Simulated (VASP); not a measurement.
A 71-atom supercell of ZnO (wurtzite) holds Zn vacancy in charge state -2. It is relaxed twice, with the total moment held at 0 and at 2 μB. These are PBE GGA, VASP's PBE PAW potentials (set 64) (plane waves; VASP) values and carry that method's errors. Numerical set-up: PREC = Normal, LREAL = Auto, ISYM = 0, NELECT = 638.0, EDIFF = 1E-5, 400 eV cut-off, 1×1×1 Γ-centred mesh, Gaussian smearing of 0.050 eV, potentials Zn O.

The cell is charged, with a uniform compensating background. The supercell is sampled at Γ alone, which is coarse: total energies, pressure and levels can be off, energies of defects by several tenths of an eV.

Problem. Which spin state lies lower, and by how much?

Solution. The state with 0 μB lies lower, by 0.55 eV. In charge state -2 the vacancy's levels are all filled, so the state with 2 μB has an electron lifted across the gap into the conduction band. PBE makes the gap of ZnO much too small, so this energy is too low as well.

The cell is a supercell with a defect, built from ZnO (wurtzite).
